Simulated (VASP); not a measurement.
OSZICAR of a VASP run on InN (zinc blende):

### OSZICAR
```
       N       E                     dE             d eps       ncg     rms          rms(c)
DAV:   1     0.130643469280E+03    0.13064E+03   -0.90944E+03   525   0.176E+03
DAV:   2    -0.197172129600E+01   -0.13262E+03   -0.12659E+03   600   0.377E+02
DAV:   3    -0.125811537396E+02   -0.10609E+02   -0.10477E+02   620   0.108E+02
DAV:   4    -0.128774522294E+02   -0.29630E+00   -0.29571E+00   619   0.199E+01
DAV:   5    -0.128884227889E+02   -0.10971E-01   -0.10970E-01   682   0.341E+00    0.954E+00
DAV:   6    -0.107367756073E+02    0.21516E+01   -0.84613E+00   785   0.496E+01    0.530E+00
DAV:   7    -0.106960568481E+02    0.40719E-01   -0.59606E-01   559   0.998E+00    0.211E+00
DAV:   8    -0.106839815182E+02    0.12075E-01   -0.10582E-01   625   0.318E+00    0.574E-01
DAV:   9    -0.106804109083E+02    0.35706E-02   -0.92372E-03   805   0.186E+00    0.233E-01
DAV:  10    -0.106809223706E+02   -0.51146E-03   -0.16306E-03   535   0.375E-01    0.847E-02
DAV:  11    -0.106809619994E+02   -0.39629E-04   -0.66672E-05   671   0.801E-02    0.193E-02
DAV:  12    -0.106809615242E+02    0.47517E-06   -0.28821E-05   620   0.615E-02    0.139E-02
DAV:  13    -0.106809604562E+02    0.10680E-05   -0.43107E-06   683   0.397E-02    0.467E-03
DAV:  14    -0.106809603659E+02    0.90332E-07   -0.45275E-07   270   0.584E-03
   1 F= -.10680960E+02 E0= -.10680848E+02  d E =-.224878E-03
```

Problem. Which electronic solver shows in the log?

Solution. It is blocked Davidson (ALGO = Normal, or the opening steps of other solvers). The INCAR had ALGO = Normal.

Problem. Can the final energy be trusted as converged?

Solution. Self-consistency was reached. It stopped with EDIFF = 1E-6, NELM = 100 (PBE GGA, plane waves, VASP's PBE PAW potentials (set 64)).

The compound is InN in the zinc blende structure, a metastable form; wurtzite is the usual one. The cell was not relaxed at this level. The k-mesh is coarse (spacing up to 0.31 per Å, 2π included), so the numbers may not be converged in it.
